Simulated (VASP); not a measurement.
# SiSeS in VASP: a series of runs

Runs on SiSeS. Level: HSE06. Tasks: single point.

Program: VASP 6.6.1. These are calculated values, not measurements. Logs are shortened: lines on timing, memory, paths and dates and some standing lists are left out, and cuts for length are marked.

## Step 1: The cell of the first run

The cell holds a slab with vacuum, 3 atoms: a = 3.343 Å, b = 3.343 Å, c = 20.736 Å, α = 90.00°, β = 90.00°, γ = 120.00°.

## Step 2: Single point, HSE06

Contents of POSCAR:

```
SiSeS
1.0
    3.3431803024      0.0000000000      0.0000000000
   -1.6715901512      2.8952790713      0.0000000000
    0.0000000000      0.0000000000     20.7363556630
Se Si S
1 1 1
Direct
    0.6666666667      0.3333333333      0.4340203335
    0.0000000000      0.0000000000      0.5036303185
    0.3333333333      0.6666666667      0.5659796665
```

Contents of INCAR.step1:

```
SYSTEM = SiSeS
ALGO = Normal
DIPOL = 0.5 0.5 0.501
EDIFF = 1E-5
EFIELD = -0.1
ENCUT = 520
GGA = PE
IDIPOL = 3
ISIF = 2
ISMEAR = -1
LASPH = .True.
LCHARG = .False.
LDIPOL = .True.
LREAL = .False.
LUSENCCL = .False.
LWAVE = .True.
NBANDS = 15
NELM = 100
PREC = Accurate
SIGMA = 0.02585
```

Contents of INCAR.step2:

```
SYSTEM = SiSeS
ALGO = Normal
DIPOL = 0.5 0.5 0.501
EDIFF = 1E-7
EFIELD = -0.1
ENCUT = 520
GGA = PE
HFSCREEN = 0.2079
IDIPOL = 3
ISIF = 2
ISMEAR = -1
ISTART = 1
LASPH = .True.
LCHARG = .False.
LDIPOL = .True.
LHFCALC = .True.
LREAL = .False.
LUSENCCL = .False.
LWAVE = .False.
NBANDS = 15
NELM = 100
PREC = Accurate
PRECFOCK = Normal
SIGMA = 0.02585
```

Contents of KPOINTS:

```
k-points
0
Gamma
  6 6 1
  0 0 0
```

Potentials or basis: VASP PAW PBE potentials, release 64 (Se, Si, S).

On the command line:

```bash
cat potpaw_PBE.64/Se/POTCAR potpaw_PBE.64/Si/POTCAR potpaw_PBE.64/S/POTCAR > POTCAR
cp INCAR.step1 INCAR
mpirun -np 1 vasp_std > vasp.out
cp INCAR.step2 INCAR
mpirun -np 1 vasp_std > vasp.out
```

OUTCAR:

```text
SYSTEM = SiSeS
   EDIFF = 1E-7
   ENCUT = 520
   GGA = PE
   HFSCREEN = 0.2079
   ISIF = 2
   ISMEAR = -1
   ISTART = 1
   LASPH = .True.
   LHFCALC = .True.
   LREAL = .False.
   NELM = 100
   PREC = Accurate
   PRECFOCK = Normal

 ion  position               nearest neighbor table
   1  0.667  0.333  0.434-   2 2.41   2 2.41   2 2.41
   2  0.000  0.000  0.504-   3 2.32   3 2.32   3 2.32   1 2.41   1 2.41   1 2.41
   3  0.333  0.667  0.566-   2 2.32   2 2.32   2 2.32

  LATTYP: Found a hexagonal cell.
 ALAT       =     3.3431803024
 C/A-ratio  =     6.2025837039

  Lattice vectors:

 A1 = (   3.3431803024,   0.0000000000,   0.0000000000)
 A2 = (  -1.6715901512,   2.8952790713,   0.0000000000)
 A3 = (   0.0000000000,   0.0000000000,  20.7363556630)

Analysis of symmetry for initial positions (statically):
=====================================================================
 Subroutine PRICEL returns:
 Original cell was already a primitive cell.

 Routine SETGRP: Setting up the symmetry group for a
 hexagonal supercell.

 Subroutine GETGRP returns: Found  6 space group operations
 (whereof  6 operations were pure point group operations)
 out of a pool of 24 trial point group operations.

The static configuration has the point symmetry C_3v.

Analysis of symmetry for dynamics (positions and initial velocities):
=====================================================================
 An external electric field (EFIELD) may reduce the allowed symmetry operations
 Subroutine PRICEL returns:
 Original cell was already a primitive cell.

 Routine SETGRP: Setting up the symmetry group for a
 hexagonal supercell.

 Subroutine GETGRP returns: Found  6 space group operations
 (whereof  6 operations were pure point group operations)
 out of a pool of 24 trial point group operations.

The dynamic configuration has the point symmetry C_3v.

 Subroutine INISYM returns: Found  6 space group operations
 (whereof  6 operations are pure point group operations),
 and found     1 'primitive' translations

----------------------------------------------------------------------------------------

                                     Primitive cell

  volume of cell :     200.7163

  direct lattice vectors                    reciprocal lattice vectors
     3.343180302  0.000000000  0.000000000     0.299116383  0.172694924 -0.000000000
    -1.671590151  2.895279071  0.000000000     0.000000000  0.345389849  0.000000000
     0.000000000  0.000000000 20.736355663     0.000000000 -0.000000000  0.048224481

  length of vectors
     3.343180302  3.343180302 20.736355663     0.345389849  0.345389849  0.048224481

  position of ions in fractional coordinates (direct lattice)
     0.666666667  0.333333333  0.434020334
     0.000000000  0.000000000  0.503630319
     0.333333333  0.666666667  0.565979666

  ion indices of the primitive-cell ions
   primitive index   ion index
                 1           1
                 2           2
                 3           3

----------------------------------------------------------------------------------------

 KPOINTS: k-points

Automatic generation of k-mesh.
 Grid dimensions read from file:
 generate k-points for:    6    6    1

 Generating k-lattice:

  Cartesian coordinates                     Fractional coordinates (reciprocal lattice)
     0.049852731  0.028782487 -0.000000000     0.166666667  0.000000000  0.000000000
     0.000000000  0.057564975  0.000000000     0.000000000  0.166666667  0.000000000
     0.000000000 -0.000000000  0.048224481     0.000000000  0.000000000  1.000000000

  Length of vectors
     0.057564975  0.057564975  0.048224481

  Shift w.r.t. Gamma in fractional coordinates (k-lattice)
     0.000000000  0.000000000  0.000000000

 Subroutine IBZKPT returns following result:
 ===========================================

 Found      7 irreducible k-points:

 Following reciprocal coordinates:
            Coordinates               Weight
  0.000000  0.000000  0.000000      1.000000
  0.166667  0.000000  0.000000      6.000000
  0.333333  0.000000  0.000000      6.000000
  0.500000  0.000000  0.000000      3.000000
  0.166667  0.166667  0.000000      6.000000
  0.333333  0.166667  0.000000     12.000000
  0.333333  0.333333  0.000000      2.000000
   k-points           NKPTS =      7   k-points in BZ     NKDIM =     36   number of bands    NBANDS=     15
   number of dos      NEDOS =    301   number of ions     NIONS =      3
   total plane-waves  NPLWV = 125440
   dimension x,y,z NGX =    28 NGY =   28 NGZ =  160
   dimension x,y,z NGXF=    56 NGYF=   56 NGZF=  320
   ions per type =               1   1   1
   NGX,Y,Z   is equivalent  to a cutoff of  13.92, 13.92, 12.83 a.u.
   NGXF,Y,Z  is equivalent  to a cutoff of  27.85, 27.85, 25.65 a.u.
 SYSTEM =  SiSeS
   PREC   = accura    normal or accurate (medium, high low for compatibility)
   ISTART =      1    job   : 0-new  1-cont  2-samecut
   ICHARG =      0    charge: 1-file 2-atom 10-const
   ISPIN  =      1    spin polarized calculation?
   LNONCOLLINEAR =      F non collinear calculations
   LSORBIT =      F    spin-orbit coupling
   LASPH  =      T    aspherical Exc in radial PAW
   ENCUT  =  520.0 eV  38.22 Ry    6.18 a.u.   6.22  6.22 38.56*2*pi/ulx,y,z
   NELM   =    100;   NELMIN=  2; NELMDL=  0     # of ELM steps
   EDIFF  = 0.1E-06   stopping-criterion for ELM
   LREAL  =      F    real-space projection
   EDIFFG = 0.1E-05   stopping-criterion for IOM
   NSW    =      0    number of steps for IOM
   IBRION =     -1    ionic relax: 0-MD 1-quasi-New 2-CG
   NFREE  =      0    steps in history (QN), initial steepest desc. (CG)
   ISIF   =      2    stress and relaxation
   ISYM   =      3    0-nonsym 1-usesym 2-fastsym
   POTIM  = 0.5000    time-step for ionic-motion
   TEBEG  =    0.0;   TEEND  =   0.0 temperature during run
   PSTRESS=    0.0 pullay stress
   NELECT =      16.0000    total number of electrons
   NUPDOWN=      -1.0000    fix difference up-down
   EMIN   =  10.00;   EMAX   =-10.00  energy-range for DOS
   EFERMI =   0.00;   METHOD = LEGACY
   ISMEAR =    -1;   SIGMA  =   0.03  broadening in eV -4-tet -1-fermi 0-gaus
   EFERMI_NEDOS =   21; number of points for ismear=-14 and -15
   IALGO  =     38    algorithm
   IMIX   =      1    mixing-type and parameters
     AMIX     =   0.40;   BMIX     =  1.00
     AMIX_MAG =   1.60;   BMIX_MAG =  1.00
  volume/ion in A,a.u.               =      66.91       451.50
  Fermi-wavevector in a.u.,A,eV,Ry     =   0.704564  1.331433  6.754079  0.496411
  Thomas-Fermi vector in A             =   1.789840
   LORBIT       =      0    0 simple, 1 ext, 2 COOP (PROOUT), +10 PAW based schemes
   GGA     = PE    functional components
   LHFCALC =     T    Hartree Fock is set to
   PRECFOCK=normal    Normal, Fast or Accurate (Low or Medium for compatibility)
   ENCUT4O =  -1.0   cutoff for four orbital integrals eV
   NKREDX  =     1    reduce k-point grid by
   NKREDY  =     1    reduce k-point grid by
   NKREDZ  =     1    reduce k-point grid by
   AEXX    =    0.2500 exact exchange contribution
   HFSCREEN=    0.2079 screening length (either q_TF or 0.3 A-1)
   HFSCREENC=   0.2079 screening length for correlation (either q_TF or 0.3 A-1)
   ENCUTFOCK=  -1.0 apply spherical cutoff to Coloumb kernel
   IVDW    =     0    specifies the selected vdW correction
   LEPSILON=     F    determine dielectric tensor
   LRPA    =     F    only Hartree local field effects (RPA)
 non-spin polarized calculation
  energy-cutoff  :      520.00
  volume of cell :      200.72
 maximum number of plane-waves:      5441
 NGX is ok and might be reduce to    28
  NGX = 20; NGY = 20; NGZ =120

 number of electron      16.0000000 magnetization

 dipolmoment           0.000000      0.000000     -0.010947 electrons x Angstroem

 Free energy of the ion-electron system (eV)
  ---------------------------------------------------
  ext. energy  EPLUGINS =         0.00000000
  ---------------------------------------------------
  free energy    TOTEN  =       -17.31080423 eV

  energy without entropy =      -17.31080423  energy(sigma->0) =      -17.31080423

 E-fermi :  -2.4513     XC(G=0):  -2.7433

 val. band max:       -3.1012934182   @ k =   0.0000   0.0000   0.0000
 cond. band min:      -1.6829057861   @ k =   0.5000   0.0000   0.0000
 fundamental gap:      1.4183876321
 Fermi energy:        -2.4513441423

 k-point     1 :       0.0000    0.0000    0.0000
  band No.  band energies     occupation
      1     -20.3354      2.00000
      2     -17.7107      2.00000
      3      -9.8124      2.00000
      4      -5.0165      2.00000
      5      -4.4720      2.00000
      6      -4.4720      2.00000
      7      -3.1013      2.00000
      8      -3.1013      2.00000
      9       0.8344      0.00000
     10       1.9369      0.00000
     11       2.5406      0.00000
     12       2.5792      0.00000
     13       2.5792      0.00000
     14       3.1970      0.00000
     15       3.3471      0.00000

 k-point     2 :       0.1667    0.0000    0.0000
  band No.  band energies     occupation
      1     -19.8956      2.00000
      2     -17.4021      2.00000
      3      -9.6537      2.00000
      4      -6.8935      2.00000
      5      -5.3514      2.00000
      6      -5.0074      2.00000
      7      -4.7962      2.00000
      8      -3.1459      2.00000
      9       0.8639      0.00000
     10       2.3807      0.00000
     11       3.1466      0.00000
     12       3.3641      0.00000
     13       3.5510      0.00000
     14       3.7544      0.00000
     15       4.3399      0.00000
[... 59 lines left out ...]
      3     -11.8836      2.00000
      4      -9.4498      2.00000
      5      -8.0093      2.00000
      6      -6.8618      2.00000
      7      -5.1245      2.00000
      8      -4.2807      2.00000
      9      -0.0367      0.00000
     10       3.0637      0.00000
     11       3.3242      0.00000
     12       4.3515      0.00000
     13       4.7927      0.00000
     14       5.8771      0.00000
     15       6.6361      0.00000

 k-point     7 :       0.3333    0.3333    0.0000
  band No.  band energies     occupation
      1     -16.8500      2.00000
      2     -16.4974      2.00000
      3     -12.4812      2.00000
      4      -9.0113      2.00000
      5      -8.6979      2.00000
      6      -8.3672      2.00000
      7      -4.8936      2.00000
      8      -4.6067      2.00000
      9       0.1411      0.00000
     10       3.6275      0.00000
     11       3.8678      0.00000
     12       5.0668      0.00000
     13       6.6118      0.00000
     14       6.6576      0.00000
     15       7.3191      0.00000

------------------------ aborting loop because EDIFF is reached ----------------------------------------

 vacuum level on the upper side and lower side of the slab       (xc-potential included)         0.911        -0.911

  FORCE on cell =-STRESS in cart. coord.  units (eV):
  Direction    XX          YY          ZZ          XY          YZ          ZX
  --------------------------------------------------------------------------------------
  -------------------------------------------------------------------------------------
  Total        0.7434973      0.7434973     -0.3604343      0.0000000      0.0000000      0.0000000
  in kB        5.9348169      5.9348169     -2.8770935      0.0000000      0.0000000      0.0000000
  external PRESSURE =       2.9975134 kB  Pullay stress =       0.0000000 kB

 VOLUME and BASIS-vectors are now :
 -----------------------------------------------------------------------------
  energy-cutoff  :      520.00
  volume of cell :      200.72
      direct lattice vectors                 reciprocal lattice vectors
     3.343180302  0.000000000  0.000000000     0.299116383  0.172694924 -0.000000000
    -1.671590151  2.895279071  0.000000000     0.000000000  0.345389849  0.000000000
     0.000000000  0.000000000 20.736355663     0.000000000 -0.000000000  0.048224481

 POSITION                                       TOTAL-FORCE (eV/Angst)
 -----------------------------------------------------------------------------------
      1.67159      0.96509      9.00000        -0.000000      0.000000      0.112999
      0.00000      0.00000     10.44346         0.000000     -0.000000      0.029947
     -0.00000      1.93019     11.73636        -0.000000      0.000000     -0.142946
 -----------------------------------------------------------------------------------
    total drift:                                0.000000     -0.000000      0.000006

  FREE ENERGIE OF THE ION-ELECTRON SYSTEM (eV)
  ---------------------------------------------------
  free  energy   TOTEN  =       -17.3108042251 eV

  energy  without entropy=      -17.3108042251  energy(sigma->0) =      -17.31080423

 vacuum level on the upper side and lower side of the slab         4.055         2.238
```

Run time: 11 min. Hardware: 1 × NVIDIA H100 80GB with 1 thread of AMD EPYC 7R13 (Zen 3), shared host; peak memory 1.3 GiB.

What came out:

| Item | Value |
| --- | --- |
| Free energy | -17.3108 eV |
| Largest force | 0.143 eV/Å |
| Band gap on the k mesh | 1.42 eV (least direct gap 2.28 eV) |

Forces in eV/Å, atoms in the order of the input:
```
Se   0.000  0.000  0.113
Si   0.000  0.000  0.030
S    0.000  0.000 -0.143
```

Levels at points of the mesh, in eV from the valence-band top:
```
           k point  band 6  band 7  band 8  band 9  band 10  band 11
(0.00, 0.00, 0.00)   -1.37    0.00    0.00    3.94     5.04     5.64
(0.50, 0.00, 0.00)   -3.41   -1.62   -0.86    1.42     5.29     5.80
```

Caveat: the PAW data sets were made with another functional, which shifts forces and pressure a little.

(Continued in part 2 of 2.)
